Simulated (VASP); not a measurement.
All values below come from PBEsol GGA, VASP's PBE PAW potentials (set 64) (plane waves; VASP).

The input files of a VASP run:

File KPOINTS:
```
Automatic mesh
0
G
 9 9 9
0 0 0
```

POSCAR:
```
Cu3Au
1
    3.6029227218     0.0000000000    -0.0000000000
   -0.0000000000     3.6029227218     0.0000000000
   -0.0000000000    -0.0000000000     3.6029227218
Cu Au
3 1
Direct
  0.0000000000   0.5000000000   0.5000000000
  0.5000000000   0.0000000000   0.5000000000
  0.5000000000   0.5000000000   0.0000000000
  0.0000000000   0.0000000000   0.0000000000
```

**INCAR**
```
SYSTEM = Cu3Au
PREC = Accurate
ENCUT = 500
EDIFF = 1E-6
NELM = 100
ALGO = Normal
LREAL = .FALSE.
LASPH = .TRUE.
ISMEAR = 1
SIGMA = 0.1
GGA = PS
LMAXMIX = 6
LWAVE = .FALSE.
LCHARG = .FALSE.
IBRION = 2
ISIF = 3
NSW = 40
EDIFFG = -0.02
PSTRESS = 300
```

POTCAR, in this order: Cu Au (PBE.64 set). Program: vasp_std.

Output of the run:

OUTCAR:
```
 ion  position               nearest neighbor table
   1  0.000  0.500  0.500-   2 2.55   3 2.55   4 2.55   3 2.55   4 2.55   2 2.55   4 2.55   4 2.55
                             2 2.55   3 2.55   3 2.55   2 2.55
   2  0.500  0.000  0.500-   1 2.55   3 2.55   4 2.55   3 2.55   4 2.55   1 2.55   3 2.55   3 2.55
                             1 2.55   4 2.55   4 2.55   1 2.55
   3  0.500  0.500  0.000-   1 2.55   2 2.55   4 2.55   1 2.55   2 2.55   2 2.55   4 2.55   2 2.55
                             1 2.55   4 2.55   1 2.55   4 2.55
   4  0.000  0.000  0.000-   1 2.55   2 2.55   3 2.55   1 2.55   2 2.55   1 2.55   3 2.55   1 2.55
                             2 2.55   3 2.55   2 2.55   3 2.55
  LATTYP: Found a simple cubic cell.
 ALAT       =     3.6029227218
 Subroutine PRICEL returns:
 Original cell was already a primitive cell.
 Subroutine GETGRP returns: Found 48 space group operations
The static configuration has the point symmetry O_h .
The dynamic configuration has the point symmetry O_h .
 Subroutine INISYM returns: Found 48 space group operations
 Subroutine IBZKPT returns following result:
 Found     35 irreducible k-points:

 Following reciprocal coordinates:
            Coordinates               Weight
  0.000000  0.000000  0.000000      1.000000
  0.111111  0.000000  0.000000      6.000000
  0.222222  0.000000  0.000000      6.000000
  0.333333  0.000000  0.000000      6.000000
  0.444444  0.000000  0.000000      6.000000
  0.111111  0.111111  0.000000     12.000000
  0.222222  0.111111  0.000000     24.000000
  0.333333  0.111111  0.000000     24.000000
  0.444444  0.111111  0.000000     24.000000
  0.222222  0.222222  0.000000     12.000000
  0.333333  0.222222  0.000000     24.000000
  0.444444  0.222222  0.000000     24.000000
  0.333333  0.333333  0.000000     12.000000
  0.444444  0.333333  0.000000     24.000000
  0.444444  0.444444  0.000000     12.000000
  0.111111  0.111111  0.111111      8.000000
  0.222222  0.111111  0.111111     24.000000
  0.333333  0.111111  0.111111     24.000000
  0.444444  0.111111  0.111111     24.000000
  0.222222  0.222222  0.111111     24.000000
  0.333333  0.222222  0.111111     48.000000
  0.444444  0.222222  0.111111     48.000000
  0.333333  0.333333  0.111111     24.000000
  0.444444  0.333333  0.111111     48.000000
  0.444444  0.444444  0.111111     24.000000
  0.222222  0.222222  0.222222      8.000000
  0.333333  0.222222  0.222222     24.000000
  0.444444  0.222222  0.222222     24.000000
  0.333333  0.333333  0.222222     24.000000
  0.444444  0.333333  0.222222     48.000000
  0.444444  0.444444  0.222222     24.000000
  0.333333  0.333333  0.333333      8.000000
  0.444444  0.333333  0.333333     24.000000
  0.444444  0.444444  0.333333     24.000000
  0.444444  0.444444  0.444444      8.000000
   k-points           NKPTS =     35   k-points in BZ     NKDIM =     35   number of bands    NBANDS=     26
   number of dos      NEDOS =    301   number of ions     NIONS =      4
   total plane-waves  NPLWV =  21952
   dimension x,y,z NGX =    28 NGY =   28 NGZ =   28
   dimension x,y,z NGXF=    56 NGYF=   56 NGZF=   56
   ions per type =               3   1
   PREC   = accura    normal or accurate (medium, high low for compatibility)
   ISTART =      0    job   : 0-new  1-cont  2-samecut
   ICHARG =      2    charge: 1-file 2-atom 10-const
   ISPIN  =      1    spin polarized calculation?
   LNONCOLLINEAR =      F non collinear calculations
   LSORBIT =      F    spin-orbit coupling
   INIWAV =      1    electr: 0-lowe 1-rand  2-diag
   ENCUT  =  500.0 eV  36.75 Ry    6.06 a.u.   6.57  6.57  6.57*2*pi/ulx,y,z
   NELM   =    100;   NELMIN=  2; NELMDL= -5     # of ELM steps
   EDIFF  = 0.1E-05   stopping-criterion for ELM
   LREAL  =      F    real-space projection
   NLSPLINE    = F    spline interpolate recip. space projectors
...
```

OSZICAR:
```
       N       E                     dE             d eps       ncg     rms          rms(c)
DAV:   1     0.354202912691E+03    0.35420E+03   -0.20118E+04  1932   0.274E+03
DAV:   2     0.138679135610E+02   -0.34033E+03   -0.33069E+03  1822   0.448E+02
DAV:   3    -0.190792633097E+02   -0.32947E+02   -0.31283E+02  2158   0.180E+02
DAV:   4    -0.200971496380E+02   -0.10179E+01   -0.10130E+01  2508   0.365E+01
DAV:   5    -0.201085558825E+02   -0.11406E-01   -0.11400E-01  2690   0.323E+00    0.196E+01
DAV:   6    -0.179488136868E+02    0.21597E+01   -0.29212E+01  2004   0.127E+02    0.757E+00
DAV:   7    -0.168733765938E+02    0.10754E+01   -0.77912E+00  2228   0.918E+01    0.637E+00
DAV:   8    -0.168326360777E+02    0.40741E-01   -0.52692E-01  2698   0.106E+01    0.386E+00
DAV:   9    -0.168242607993E+02    0.83753E-02   -0.35647E-01  2790   0.147E+01    0.204E+00
DAV:  10    -0.167957748308E+02    0.28486E-01   -0.14420E-01  2910   0.102E+01    0.151E-01
DAV:  11    -0.167966842398E+02   -0.90941E-03   -0.11787E-02  2320   0.113E+00    0.218E-01
DAV:  12    -0.167965104015E+02    0.17384E-03   -0.50006E-04  2786   0.323E-01    0.486E-02
DAV:  13    -0.167964977530E+02    0.12648E-04   -0.12429E-04  2702   0.114E-01    0.141E-02
DAV:  14    -0.167964973324E+02    0.42058E-06   -0.57162E-06  1592   0.289E-02
   1 F= -.80390907E+01 E0= -.80393424E+01  d E =-.803909E+01
       N       E                     dE             d eps       ncg     rms          rms(c)
DAV:   1    -0.243756965903E+02   -0.75792E+01   -0.13599E+02  1938   0.210E+02    0.259E+01
DAV:   2    -0.186916065312E+02    0.56841E+01   -0.69823E+01  1956   0.209E+02    0.101E+01
DAV:   3    -0.158474291694E+02    0.28442E+01   -0.15933E+01  2236   0.133E+02    0.429E+00
DAV:   4    -0.158028257271E+02    0.44603E-01   -0.11799E+00  2540   0.117E+01    0.293E+00
DAV:   5    -0.157500577297E+02    0.52768E-01   -0.48929E-01  2870   0.171E+01    0.197E+00
DAV:   6    -0.157258022066E+02    0.24256E-01   -0.68141E-02  2826   0.613E+00    0.105E+00
DAV:   7    -0.157193430461E+02    0.64592E-02   -0.48520E-02  2842   0.439E+00    0.123E-01
DAV:   8    -0.157193948279E+02   -0.51782E-04   -0.39211E-03  2528   0.820E-01    0.524E-02
DAV:   9    -0.157193944030E+02    0.42489E-06   -0.83973E-05  2544   0.163E-01    0.185E-02
DAV:  10    -0.157193914204E+02    0.29826E-05   -0.69480E-06  1968   0.607E-02    0.894E-03
DAV:  11    -0.157193906085E+02    0.81186E-06   -0.32370E-06  1400   0.252E-02
   2 F= -.78473931E+01 E0= -.78465727E+01  d E =0.191698E+00
       N       E                     dE             d eps       ncg     rms          rms(c)
DAV:   1    -0.202883652417E+02   -0.45690E+01   -0.70071E+01  1984   0.171E+02    0.147E+01
DAV:   2    -0.172360570239E+02    0.30523E+01   -0.21725E+01  1904   0.123E+02    0.401E+00
DAV:   3    -0.167014565457E+02    0.53460E+00   -0.38119E+00  2108   0.547E+01    0.389E+00
DAV:   4    -0.166010744524E+02    0.10038E+00   -0.21416E-01  2724   0.115E+01    0.244E+00
DAV:   5    -0.165654677112E+02    0.35607E-01   -0.12410E-01  2978   0.863E+00    0.111E+00
DAV:   6    -0.165586416087E+02    0.68261E-02   -0.27411E-02  2800   0.327E+00    0.254E-01
DAV:   7    -0.165586234436E+02    0.18165E-04   -0.58531E-03  2778   0.112E+00    0.919E-02
DAV:   8    -0.165585673111E+02    0.56133E-04   -0.67764E-04  2712   0.434E-01    0.174E-02
DAV:   9    -0.165585665272E+02    0.78387E-06   -0.25061E-05  2428   0.697E-02    0.648E-03
DAV:  10    -0.165585671397E+02   -0.61254E-06   -0.13841E-06  1194   0.150E-02
   3 F= -.80902108E+01 E0= -.80900437E+01  d E =-.511201E-01
       N       E                     dE             d eps       ncg     rms          rms(c)
DAV:   1    -0.165500014934E+02    0.85650E-02   -0.16167E-02  1986   0.244E+00    0.252E-01
DAV:   2    -0.165493179943E+02    0.68350E-03   -0.69820E-03  1930   0.212E+00    0.940E-02
DAV:   3    -0.165490716489E+02    0.24635E-03   -0.14780E-03  2034   0.117E+00    0.513E-02
DAV:   4    -0.165490547116E+02    0.16937E-04   -0.72668E-05  2752   0.143E-01    0.381E-02
DAV:   5    -0.165490460528E+02    0.86588E-05   -0.23698E-05  2866   0.121E-01    0.819E-03
DAV:   6    -0.165490448673E+02    0.11855E-05   -0.30892E-06  1488   0.226E-02    0.538E-03
DAV:   7    -0.165490445495E+02    0.31776E-06   -0.89950E-07   988   0.194E-02
   4 F= -.80902467E+01 E0= -.80900630E+01  d E =-.511560E-01
```

### OUTCAR
```
------------------------ aborting loop because EDIFF is reached ----------------------------------------
  FORCE on cell =-STRESS in cart. coord.  units (eV):
  Direction    XX          YY          ZZ          XY          YZ          ZX
  --------------------------------------------------------------------------------------
  Total        8.4676551      8.4676551      8.4676551      0.0000000      0.0000000     -0.0000000
  in kB      300.3141316    300.3141316    300.3141316      0.0000000      0.0000000     -0.0000000
  external PRESSURE =       0.3141316 kB  Pullay stress =     300.0000000 kB
  volume of cell :       45.17
      direct lattice vectors                 reciprocal lattice vectors
     3.561497613 -0.000000000  0.000000000     0.280780758  0.000000000 -0.000000000
    -0.000000000  3.561497613 -0.000000000     0.000000000  0.280780758  0.000000000
     0.000000000 -0.000000000  3.561497613     0.000000000  0.000000000  0.280780758
  FREE ENERGIE OF THE ION-ELECTRON SYSTEM (eV)
  ---------------------------------------------------
  free  energy   TOTEN  =       -16.5490445495 eV

  energy  without entropy=      -16.5484932513  energy(sigma->0) =      -16.54886078
  enthalpy is  TOTEN    =        -8.0902467209 eV   P V=        8.4587978286

 reached required accuracy - stopping structural energy minimisation
```
(Selected blocks of OUTCAR.)

CONTCAR:
```
Cu3Au
   1.00000000000000
     3.5614976129756744   -0.0000000000000000    0.0000000000000000
    -0.0000000000000000    3.5614976129756744   -0.0000000000000000
     0.0000000000000000   -0.0000000000000000    3.5614976129756744
  Cu              Au
     3     1
Direct
     0.0000000000000000    0.5000000000000000    0.5000000000000000
     0.5000000000000000    0.0000000000000000    0.5000000000000000
     0.5000000000000000    0.5000000000000000    0.0000000000000000
     0.0000000000000000    0.0000000000000000    0.0000000000000000
```

### OUTCAR
```
 val. band max:       10.4019310669   @ k =   0.4444   0.4444   0.0000

 cond. band min:      10.4839261818   @ k =   0.3333   0.3333   0.2222


 Fermi energy:        10.4444019213

 k-point     1 :       0.0000    0.0000    0.0000
  band No.  band energies     occupation
      1      -0.7192      2.00000
      2       2.7081      2.00000
      3       2.7081      2.00000
      4       3.7448      2.00000
      5       3.7448      2.00000
      6       3.7448      2.00000
      7       4.8293      2.00000
      8       6.6725      2.00000
      9       6.6725      2.00000
     10       6.6725      2.00000
     11       7.7878      2.00000
     12       7.7878      2.00000
     13       8.4831      2.00000
     14       8.6200      2.00000
     15       8.6200      2.00000
     16       8.6706      2.00000
     17       8.6706      2.00000
     18       8.6706      2.00000
     19       8.9729      2.00000
     20       8.9729      2.00000
     21       8.9729      2.00000
     22      11.3644     -0.00000
     23      11.3644     -0.00000
     24      11.3644     -0.00000
     25      17.3902      0.00000
     26      19.2933      0.00000

 k-point     2 :       0.1111    0.0000    0.0000
  band No.  band energies     occupation
      1      -0.5511      2.00000
      2       2.7772      2.00000
      3       2.8005      2.00000
      4       3.7850      2.00000
      5       3.7944      2.00000
      6       3.7944      2.00000
      7       4.8749      2.00000
      8       6.6176      2.00000
      9       6.7105      2.00000
     10       6.7105      2.00000
     11       7.7247      2.00000
     12       7.8104      2.00000
     13       8.3784      2.00000
     14       8.3784      2.00000
     15       8.4295      2.00000
     16       8.5335      2.00000
     17       8.5693      2.00000
     18       8.6707      2.00000
     19       8.7283      2.00000
     20       8.7283      2.00000
     21       8.9719      2.00000
     22      10.5574     -0.06778
...
```

Energy and stress use the plane-wave basis of the starting cell. Unless said otherwise, spin-orbit coupling is left out, though it shifts the bands of the heavy elements here.

The compound is Cu3Au in the L1_2 structure. This run relaxes it under an external pressure of 30 GPa. Symmetry was kept, so distortions that lower it aren't found.
